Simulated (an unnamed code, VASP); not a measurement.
# MoWS4 (2H-WS2 under 2H-MoS2, AC): VASP beside the unnamed code, part 2 of 2

Aim: how closely do two programs agree when they are given the same cell, functional and k mesh? Of the first pair: The structure shown is the start of the unnamed-code relaxation below; VASP solves that cell, so the two are compared at the walk's first step.

VASP 6.6.1 and the unnamed code.

So far: Set-up; the unnamed code: relaxation, PBE with D3(BJ).

### Step 3. VASP: single point, PBE with D3(BJ), start cell, pair 1

Level of this step: PBE with D3(BJ), no spin polarisation; plane waves and PAW (S, W, Mo_sv) (VASP).

The same cell, functional, mesh and smearing now go to VASP, with its own data sets.

Lines of VASP's logs that name or quote its potential files are left out.

The input, INCAR:

```
SYSTEM = MoWS4
PREC = Accurate
ENCUT = 520
EDIFF = 1E-06
NELM = 120
ISMEAR = -1
SIGMA = 0.05
LREAL = .FALSE.
ALGO = Normal
GGA = PE
IVDW = 12
NBANDS = 28
LASPH = .TRUE.
LORBIT = 11
LWAVE = .FALSE.
LCHARG = .FALSE.
ISIF = 2
LDIPOL = .TRUE.
IDIPOL = 3
DIPOL = 0.5 0.5 0.501
LVHAR = .TRUE.
GGA_COMPAT = .FALSE.
EFERMI = MIDGAP
NELMDL = -8
KPAR = 2
```

The input, POSCAR:

```
MoWS4
1.0
    3.1800000000      0.0000000000      0.0000000000
   -1.5900000000      2.7539610000      0.0000000000
    0.0000000000      0.0000000000     50.4382180000
S W Mo
4 1 1
Direct
    0.3333333333      0.6666666667      0.4034638972
    0.3333333333      0.6666666667      0.4723723586
    0.0000000000      0.0000000000      0.5318510658
    0.0000000000      0.0000000000      0.5965361028
    0.0000000000      0.0000000000      0.4379181279
    0.6666666667      0.3333333333      0.5641935843
```

The input, KPOINTS:

```
Automatic mesh
0
Gamma
12 12 1
0 0 0
```

Potentials, in the order of the species: S, W and Mo_sv (PBE family, release 64).

On the command line:

```
mpirun -np 2 vasp_std
```

Numbers of over 12 decimals in the logs are rounded to 6 here.

What it wrote:

```text
[banner, memory and clock lines left out]
running    2 mpi-ranks, on    1 nodes
 distrk:  each k-point on    1 cores,    2 groups
 distr:  one band on    1 cores,    1 groups

 POSCAR found type information on POSCAR S W Mo
 POSCAR found :  3 types and       6 ions
 LDA part: xc-table for (Slater+PW92), standard interpolation
|                                                                             |
|           W    W    AA    RRRRR   N    N  II  N    N   GGGG   !!!           |
|           W    W   A  A   R    R  NN   N  II  NN   N  G    G  !!!           |
|           W    W  A    A  R    R  N N  N  II  N N  N  G       !!!           |
|           W WW W  AAAAAA  RRRRR   N  N N  II  N  N N  G  GGG   !            |
|           WW  WW  A    A  R   R   N   NN  II  N   NN  G    G                |
|           W    W  A    A  R    R  N    N  II  N    N   GGGG   !!!           |
|                                                                             |
|     One of the lattice vectors is very long (>50 A), but AMIN is rather     |
|     large. This can spoil convergence since charge sloshing might occur     |
|     along the long lattice vector. If problems with convergence are         |
|     observed, try to decrease AMIN to a smaller value (e.g. 0.01).          |
|     Note: This warning only applies if the self-consistency cycle is        |
|     used.                                                                   |
|                                                                             |

 POSCAR, INCAR and KPOINTS ok, starting setup
 FFT: planning ... GRIDC
 FFT: planning ... GRID_SOFT
 FFT: planning ... GRID
 WAVECAR not read
 entering main loop
       N       E                     dE             d eps       ncg     rms          rms(c)
DAV:   1     0.320372504581E+03    0.32037E+03   -0.19013E+04  1368   0.119E+03
DAV:   2    -0.860221537082E+01   -0.32897E+03   -0.32087E+03  1572   0.245E+02
DAV:   3    -0.472105459294E+02   -0.38608E+02   -0.38347E+02  1280   0.834E+01
DAV:   4    -0.482088443997E+02   -0.99830E+00   -0.99019E+00  1476   0.148E+01
DAV:   5    -0.482402170432E+02   -0.31373E-01   -0.31271E-01  1596   0.242E+00
DAV:   6    -0.482408999278E+02   -0.68288E-03   -0.68265E-03  1520   0.365E-01
DAV:   7    -0.482409292537E+02   -0.29326E-04   -0.29322E-04  1644   0.661E-02
DAV:   8    -0.482409303379E+02   -0.10843E-05   -0.10842E-05  1308   0.114E-02    0.308E+01
DAV:   9    -0.459376006620E+02    0.23033E+01   -0.21248E+01  1368   0.234E+01    0.141E+01
DAV:  10    -0.455885465290E+02    0.34905E+00   -0.12739E+01  1316   0.188E+01    0.856E+00
DAV:  11    -0.449795380239E+02    0.60901E+00   -0.20457E+00  1320   0.847E+00    0.255E+00
DAV:  12    -0.449839531133E+02   -0.44151E-02   -0.28469E-01  1464   0.240E+00    0.965E-01
DAV:  13    -0.449751982528E+02    0.87549E-02   -0.54778E-02  1424   0.118E+00    0.602E-01
DAV:  14    -0.449743987762E+02    0.79948E-03   -0.79766E-03  1344   0.469E-01    0.358E-01
[...]
DAV:  23    -0.449734668946E+02   -0.41309E-04   -0.16129E-06   892   0.419E-03    0.271E-03
DAV:  24    -0.449734987598E+02   -0.31865E-04   -0.15798E-06   924   0.386E-03    0.211E-03
DAV:  25    -0.449735071634E+02   -0.84036E-05   -0.11539E-07   760   0.148E-03    0.133E-03
DAV:  26    -0.449735226842E+02   -0.15521E-04   -0.25216E-07   748   0.166E-03    0.913E-04
DAV:  27    -0.449735292977E+02   -0.66135E-05   -0.26638E-07   852   0.122E-03    0.913E-04
DAV:  28    -0.449735305456E+02   -0.12479E-05   -0.10483E-08   636   0.540E-04    0.502E-04
DAV:  29    -0.449735345199E+02   -0.39743E-05   -0.81054E-08   720   0.722E-04    0.324E-04
DAV:  30    -0.449735351846E+02   -0.66476E-06   -0.10685E-08   628   0.477E-04
   1 F= -.47088416E+02 E0= -.47088416E+02  d E =-.287752E-06
```

Parts of OUTCAR (step 3):

```text
ion  position               nearest neighbor table
   1  0.333  0.667  0.403-   5 2.53   5 2.53   5 2.53
   2  0.333  0.667  0.472-   5 2.53   5 2.53   5 2.53
   3  0.000  0.000  0.532-   6 2.46   6 2.46   6 2.46
   4  0.000  0.000  0.597-   6 2.46   6 2.46   6 2.46
   5  0.000  0.000  0.438-   1 2.53   2 2.53   1 2.53   2 2.53   1 2.53   2 2.53
   6  0.667  0.333  0.564-   3 2.46   4 2.46   3 2.46   4 2.46   3 2.46   4 2.46

  LATTYP: Found a hexagonal cell.
 ALAT       =     3.1800000000
 C/A-ratio  =    15.8610748428

 Subroutine GETGRP returns: Found  6 space group operations
 (whereof  6 operations were pure point group operations)

The static configuration has the point symmetry C_3v.

 Found     19 irreducible k-points:

   k-points           NKPTS =     19   k-points in BZ     NKDIM =     19   number of bands    NBANDS=     28

   dimension x,y,z NGX =    24 NGY =   24 NGZ =  378
   dimension x,y,z NGXF=    48 NGYF=   48 NGZF=  756

   ENCUT  =  520.0 eV  38.22 Ry    6.18 a.u.   5.91  5.91 93.78*2*pi/ulx,y,z

   NELECT =      44.0000    total number of electrons

 k-points in reciprocal lattice and weights: Automatic mesh
   0.00000000  0.00000000  0.00000000       0.007
   0.08333333  0.00000000  0.00000000       0.042
   0.16666667 -0.00000000  0.00000000       0.042
   0.25000000  0.00000000  0.00000000       0.042
   0.33333333  0.00000000  0.00000000       0.042
   0.41666667 -0.00000000  0.00000000       0.042
   0.50000000  0.00000000  0.00000000       0.021
   0.08333333  0.08333333  0.00000000       0.042
   0.16666667  0.08333333  0.00000000       0.083
[...]
0.33333333  0.25000000  0.00000000       0.083
   0.33333333  0.33333333  0.00000000       0.014

 dipolmoment           0.000000      0.000000      0.003040 electrons x Angstroem

 average (electrostatic) potential at core
       1 -94.1315       2 -94.1481       3 -94.2153       4 -94.1949       5 -48.7253
       6 -84.6034

 E-fermi :  -2.0583

 k-point     1 :       0.0000    0.0000    0.0000
  band No.  band energies     occupation
    ...
     18      -4.1407      2.00000
     19      -3.6109      2.00000
     20      -3.6109      2.00000
     21      -3.4391      2.00000
     22      -2.7851      2.00000
     23      -0.2453      0.00000
     24      -0.2453      0.00000
     25      -0.1543      0.00000
     26      -0.1543      0.00000
     27      -0.1028      0.00000
    ...

 k-point     2 :       0.0833    0.0000    0.0000
  band No.  band energies     occupation
    ...
     18      -4.0037      2.00000
     19      -3.7883      2.00000
     20      -3.7129      2.00000
     21      -3.4253      2.00000
     22      -2.8782      2.00000
     23      -0.4547      0.00000
     24      -0.3741      0.00000
     25      -0.3321      0.00000
     26      -0.2878      0.00000
     27      -0.1953      0.00000
    ...

 k-point     3 :       0.1667   -0.0000    0.0000
  band No.  band energies     occupation
    ...
     18      -4.1991      2.00000
     19      -4.1914      2.00000
     20      -3.9507      2.00000
     21      -3.4892      2.00000
     22      -3.2136      2.00000
     23      -0.9820      0.00000
     24      -0.7146      0.00000
     25      -0.5004      0.00000
     26      -0.3743      0.00000
     27      -0.3739      0.00000
    ...

 Edisp (eV)   -2.11488

  Total      -5.92971    -5.92971   -14.05085     0.00000    -0.00000     0.00000
  in kB     -21.50798   -21.50798   -50.96459     0.00000    -0.00000     0.00000
  external pressure =      -31.33 kB  Pullay stress =        0.00 kB

  energy-cutoff  :      520.00
  volume of cell :      441.72
      direct lattice vectors                 reciprocal lattice vectors
     3.180000000  0.000000000  0.000000000     0.314465409  0.181556674  0.000000000
    -1.590000000  2.753961000  0.000000000     0.000000000  0.363113348  0.000000000
     0.000000000  0.000000000 50.438218000     0.000000000  0.000000000  0.019826236

 POSITION                                       TOTAL-FORCE (eV/Angst)
 -----------------------------------------------------------------------------------
     -0.00000      1.83597     20.35000         0.000000     -0.000000      2.772512
     -0.00000      1.83597     23.82562        -0.000000      0.000000     -2.739975
      0.00000      0.00000     26.82562         0.000000     -0.000000      1.252187
      0.00000      0.00000     30.08822         0.000000     -0.000000     -1.254812
      0.00000      0.00000     22.08781        -0.000000      0.000000      0.020036
      1.59000      0.91799     28.45692        -0.000000     -0.000000     -0.049947
 -----------------------------------------------------------------------------------
    total drift:                               -0.000000      0.000001      0.000155

  FREE ENERGIE OF THE ION-ELECTRON SYSTEM (eV)
  ---------------------------------------------------
  free  energy   TOTEN  =       -47.0884156459 eV

  energy  without entropy=      -47.0884153581  energy(sigma->0) =      -47.08841550

 vacuum level on the upper side and lower side of the slab         2.945         2.882

 total charge
# of ion       s       p       d       tot
------------------------------------------
    1        1.365   2.285   0.000   3.649
    2        1.367   2.282   0.000   3.650
    3        1.366   2.309   0.000   3.675
    4        1.365   2.310   0.000   3.674
    5        0.510   0.590   3.985   5.084
    6        2.275   6.197   3.860  12.332
--------------------------------------------------
tot          8.247  15.973   7.845  32.065

[... 3 further parts left out ...]
```

This run has no spin polarisation, so a moment on W and Mo, if there is one, isn't seen. The data set W keeps the semicore shell frozen, which is cheaper and a little less accurate.

### Step 4. Differences

Known differences besides the potentials themselves: the unnamed code cuts the interaction across the vacuum, VASP repeats the sheet with a dipole correction (LDIPOL); the data sets hold 52 valence electrons in the unnamed code (on its default PAW (the set named soft_2) files) and 44 in VASP; the cutoff is 420 eV in the unnamed code and 520 eV in VASP. Total energies have different zeros and are not compared.

Forces (eV/Å; atoms numbered as in POSCAR):

```csv
atom,"unnamed code x, y, z","VASP x, y, z"
S1,"0.000, 0.000, 2.684","0.000, 0.000, 2.773"
S2,"0.000, 0.000, -2.652","0.000, 0.000, -2.740"
S3,"0.000, 0.000, 1.245","0.000, 0.000, 1.252"
S4,"0.000, 0.000, -1.247","0.000, 0.000, -1.255"
W5,"0.000, 0.000, 0.021","0.000, 0.000, 0.020"
Mo6,"0.000, 0.000, -0.051","0.000, 0.000, -0.050"
```

The forces differ by 29 meV/Å r.m.s., which is 2.9 % of the r.m.s. force of 1.009 eV/Å (both taken over all components). Where the cell holds vacuum, a pressure given here is an average over it and none of the material.

### Step 5. The unnamed code: relaxation, PBE with D3(BJ)

This run makes the geometry at which the two programs are then compared.

The structure compared here is the end of the unnamed-code relaxation.

This is the run of step 2 again, met here at its other cell.

### Step 6. VASP: single point, PBE with D3(BJ), relaxed cell, pair 2

The same cell, functional, mesh and smearing now go to VASP, with its own data sets.

INCAR is that of step 3.

The input, POSCAR:

```
MoWS4
1.0
    3.1558427388      0.0000000000      0.0000000000
   -1.5779213694      2.7330399821      0.0000000000
    0.0000000000      0.0000000000     50.4382179688
S W Mo
4 1 1
Direct
    0.3333333333      0.6666666667      0.4099475167
    0.3333333333      0.6666666667      0.4724254179
    0.0000000000      0.0000000000      0.5299080243
    0.0000000000      0.0000000000      0.5919550760
    0.0000000000      0.0000000000      0.4412088889
    0.6666666667      0.3333333333      0.5608902274
```

KPOINTS is that of step 3.

On the command line:

```
mpirun -np 2 vasp_std
```

What it wrote:

```text
[banner, memory and clock lines left out]
running    2 mpi-ranks, on    1 nodes
[...]
LDA part: xc-table for (Slater+PW92), standard interpolation
 [... a notice as in an earlier step ...]

 POSCAR, INCAR and KPOINTS ok, starting setup
[...]
entering main loop
       N       E                     dE             d eps       ncg     rms          rms(c)
DAV:   1     0.328772567010E+03    0.32877E+03   -0.18963E+04  1368   0.118E+03
DAV:   2    -0.796663249734E+01   -0.33674E+03   -0.32737E+03  1576   0.246E+02
DAV:   3    -0.472560881332E+02   -0.39289E+02   -0.38987E+02  1252   0.845E+01
DAV:   4    -0.483491231209E+02   -0.10930E+01   -0.10837E+01  1520   0.154E+01
[...]
DAV:  25    -0.454887077062E+02   -0.10397E-04   -0.11389E-07   716   0.110E-03    0.404E-04
DAV:  26    -0.454887137278E+02   -0.60216E-05   -0.19531E-07   788   0.923E-04    0.396E-04
DAV:  27    -0.454887146880E+02   -0.96020E-06   -0.10163E-08   616   0.382E-04
   1 F= -.47728411E+02 E0= -.47728411E+02  d E =-.209050E-06
```

Hardware: 2 MPI ranks of Intel Xeon at 2.60GHz (Ice Lake), shared host.

Parts of OUTCAR (step 6):

```text
 Edisp (eV)   -2.23970

  Total      -0.27180    -0.27180    -0.25717     0.00000     0.00000    -0.00000
  in kB      -1.00101    -1.00101    -0.94715     0.00000     0.00000    -0.00000
  external pressure =       -0.98 kB  Pullay stress =        0.00 kB

 POSITION                                       TOTAL-FORCE (eV/Angst)
 -----------------------------------------------------------------------------------
     -0.00000      1.82203     20.67702         0.000000      0.000000      0.056880
     -0.00000      1.82203     23.82830         0.000000     -0.000000     -0.056521
      0.00000      0.00000     26.72762        -0.000000     -0.000000      0.011869
      0.00000      0.00000     29.85716        -0.000000     -0.000000     -0.012051
      0.00000      0.00000     22.25379         0.000000      0.000000     -0.001412
      1.57792      0.91101     28.29030        -0.000000     -0.000000      0.001235
 -----------------------------------------------------------------------------------
    total drift:                               -0.000000      0.000000     -0.000127

  FREE ENERGIE OF THE ION-ELECTRON SYSTEM (eV)
  ---------------------------------------------------
  free  energy   TOTEN  =       -47.7284109577 eV

  energy  without entropy=      -47.7284107486  energy(sigma->0) =      -47.72841085

[... 1 part as in an earlier step ...]

[... 2 further parts left out ...]
[key lines of the parts left out:]
E-fermi :  -1.7533
```

### Step 7. Comparison

What differs besides the data sets and the points named for the pairs above, as far as they apply: the data sets hold 52 valence electrons in the unnamed code (on its default PAW (the set named soft_2) files) and 44 in VASP. Total energies have different zeros and are not compared.

The two programs side by side:

```csv
quantity,unnamed code,VASP,difference
gap on the k mesh (eV),1.199,1.224,-0.025
```

The largest component of a force difference here is 58 meV/Å. A gap on the mesh is an upper bound, since the band edges may lie between its points; neither run holds spin-orbit coupling, which can move the band edges of a compound of W. Where the cell holds vacuum, a pressure given here is an average over it and none of the material.

### Step 8. What the set-up changes

Further runs change the set-up of one program: the unnamed code's method, potentials or start, or VASP's data sets, cutoff or form of LDA. The table gives the unnamed code less VASP for each quantity, since a change that brings one quantity closer may part another.

```csv
run,r.m.s. force difference (meV/Å),gap on the k mesh (eV)
as above,20,-0.025
"VASP with the data sets S, W_sv and Mo_sv and a cutoff of 400 eV",3.6,-0.017
```

### Step 9. Summary of results

| Item | Value |
| --- | --- |
| r.m.s. force difference (single point, PBE with D3(BJ), start cell, pair 1) | 2.9 % of the r.m.s. force |
| r.m.s. force difference (single point, PBE with D3(BJ), relaxed cell, pair 2) | 20 meV/Å |

The r.m.s. force difference is 20 meV/Å (single point, PBE with D3(BJ), relaxed cell, pair 2), beyond the 12 meV/Å picked in this series as the mark of a large difference. The data sets hold unlike numbers of valence electrons (52 in the unnamed code and 44 in VASP), so part of the differences may come from the potentials. Single point, PBE with D3(BJ), relaxed cell, pair 2, VASP with the data sets S, W_sv and Mo_sv and a cutoff of 400 eV: r.m.s. force difference goes from 20 to 3.6 meV/Å; the difference in gap on the k mesh goes from -0.025 to -0.017 eV. How closely two codes agree says nothing of how well the functional describes the real material.

[Lines on the potential files, build, host, timing and source positions are cut from VASP's logs without a mark.]

[Logs are printed without paths, hosts, clocks, repeated set-up lines and the standing remarks that a program may print on its own settings, such as how far it seeks lower states.]

[Hosts, paths, dates, database ids (printed as entryN), source tags and the programs' standing remarks are cut or masked in the printed files.]

[VASP runs that did not converge can be left out without a line of their own.]
